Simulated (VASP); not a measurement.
```
CELL_PARAMETERS angstrom
      7.14656     0.00000     0.00000
      0.00000     7.14656     0.00000
      0.00000     0.00000     7.14656
ATOMIC_POSITIONS crystal
  C  0.50000 0.00000 0.00000
  C  0.63139 0.12832 0.12943
  C  0.74441 0.25601 0.00153
  C  0.87635 0.36928 0.12283
  C  0.75228 0.99918 0.25072
  C  0.87786 0.12625 0.36869
  C  0.00000 0.00000 0.00000
  C  0.12500 0.12500 0.12500
  C  0.25000 0.25000 0.00000
  C  0.37794 0.37024 0.12936
  C  0.49348 0.50049 0.99532
  C  0.62231 0.61862 0.12134
  C  0.75000 0.75000 0.00000
  C  0.87500 0.87500 0.12500
  C  0.25000 0.00000 0.25000
  C  0.37502 0.12357 0.37820
  C  0.50509 0.24336 0.24706
  C  0.75405 0.49940 0.24309
  C  0.87387 0.62263 0.37646
  C  0.49754 0.00675 0.50124
  C  0.61983 0.12529 0.62301
  C  0.74320 0.24434 0.50398
  C  0.87398 0.37077 0.62674
  C  0.75000 0.00000 0.75000
  C  0.87500 0.12500 0.87500
  C  0.00000 0.50000 0.00000
  C  0.12500 0.62500 0.12500
  C  0.25000 0.75000 0.00000
  C  0.37500 0.87500 0.12500
  C  0.00000 0.25000 0.25000
  C  0.12500 0.37500 0.37500
  C  0.25330 0.50442 0.24825
  C  0.37927 0.63032 0.37622
  C  0.50218 0.74706 0.24843
  C  0.62500 0.87500 0.37500
  C  0.00000 0.00000 0.50000
  C  0.12500 0.12500 0.62500
  C  0.24611 0.25044 0.50463
  C  0.37646 0.37059 0.62334
  C  0.62866 0.62187 0.61862
  C  0.75620 0.75023 0.50338
  C  0.87500 0.87500 0.62500
  C  0.25000 0.00000 0.75000
  C  0.37500 0.12500 0.87500
  C  0.50634 0.25514 0.74588
  C  0.62500 0.37500 0.87500
  C  0.74361 0.49309 0.75012
  C  0.87500 0.62500 0.87500
  C  0.00000 0.75000 0.25000
  C  0.12500 0.87500 0.37500
  C  0.00000 0.50000 0.50000
  C  0.12500 0.62500 0.62500
  C  0.25000 0.75000 0.50000
  C  0.37500 0.87500 0.62500
  C  0.00000 0.25000 0.75000
  C  0.12500 0.37500 0.87500
  C  0.25000 0.50000 0.75000
  C  0.37500 0.62500 0.87500
  C  0.50000 0.75000 0.75000
  C  0.62500 0.87500 0.87500
  C  0.00000 0.75000 0.75000
  C  0.12500 0.87500 0.87500
  Ge 0.49696 0.50285 0.49655
```

These are PBE GGA, VASP's PBE PAW potentials (set 64) (plane waves; VASP) values and carry that method's errors. Run with PREC = Normal, LREAL = Auto, ISYM = 0, EDIFF = 1E-5, 400 eV cut-off, 1×1×1 Γ-centred mesh, Gaussian smearing of 0.050 eV, potentials C Ge.

The supercell is sampled at Γ alone, which is coarse: total energies, pressure and levels can be off, energies of defects by several tenths of an eV.

Question: The ions are relaxed. Which structure does the run end with?

Answer: 
```
CELL_PARAMETERS angstrom
      7.14656     0.00000     0.00000
      0.00000     7.14656     0.00000
      0.00000     0.00000     7.14656
ATOMIC_POSITIONS crystal
  C  0.49832 0.00011 0.00020
  C  0.62077 0.12932 0.12937
  C  0.74700 0.25281 0.00371
  C  0.87050 0.37903 0.12939
  C  0.74700 0.00366 0.25285
  C  0.87049 0.12933 0.37908
  C  0.99850 0.00132 0.00138
  C  0.12120 0.12658 0.12663
  C  0.24606 0.24940 0.99884
  C  0.36879 0.37458 0.12204
  C  0.49940 0.50042 0.99967
  C  0.62524 0.63105 0.12205
  C  0.75041 0.75375 0.99884
  C  0.87323 0.87862 0.12663
  C  0.24606 0.99879 0.24946
  C  0.36879 0.12197 0.37463
  C  0.48211 0.24464 0.24469
  C  0.75516 0.51771 0.24471
  C  0.87783 0.63103 0.37465
  C  0.49941 0.99960 0.50049
  C  0.62524 0.12196 0.63110
  C  0.75516 0.24466 0.51776
  C  0.87785 0.37460 0.63108
  C  0.75041 0.99879 0.75382
  C  0.87325 0.12658 0.87868
  C  0.99969 0.50147 0.00019
  C  0.12227 0.62696 0.12268
  C  0.25003 0.74978 0.99777
  C  0.37284 0.87755 0.12268
  C  0.99616 0.25281 0.25288
  C  0.12298 0.37596 0.37601
  C  0.24535 0.50178 0.24539
  C  0.36808 0.63173 0.35865
  C  0.49801 0.75445 0.24539
  C  0.62385 0.87685 0.37602
  C  0.99967 0.00013 0.50156
  C  0.12227 0.12263 0.62701
  C  0.24536 0.24532 0.50184
  C  0.36811 0.35858 0.63178
  C  0.64121 0.63173 0.63178
  C  0.75449 0.75446 0.50186
  C  0.87719 0.87755 0.62703
  C  0.25003 0.99773 0.74983
  C  0.37285 0.12261 0.87762
  C  0.49804 0.24531 0.75452
  C  0.62386 0.37597 0.87691
  C  0.75449 0.50178 0.75452
  C  0.87720 0.62696 0.87762
  C  0.00100 0.75373 0.24947
  C  0.12361 0.87618 0.37500
  C  0.00021 0.50042 0.50048
  C  0.12711 0.62350 0.62357
  C  0.25279 0.74700 0.49736
  C  0.37631 0.87271 0.62356
  C  0.00103 0.24943 0.75380
  C  0.12363 0.37495 0.87627
  C  0.25278 0.49729 0.74711
  C  0.37631 0.62352 0.87278
  C  0.50252 0.74702 0.74709
  C  0.62488 0.87619 0.87627
  C  0.00208 0.74978 0.74985
  C  0.12477 0.87505 0.87511
  Ge 0.56150 0.43833 0.43841
```

Question: How much energy does the relaxation gain?

Answer: The energy (σ→0) changes by -178.9 meV/atom, in 20 ionic steps.

The cell is a supercell with a defect, built from C (diamond): Ge_C-vac_C. The run is not spin-polarised, so no state with unpaired spins was tried.
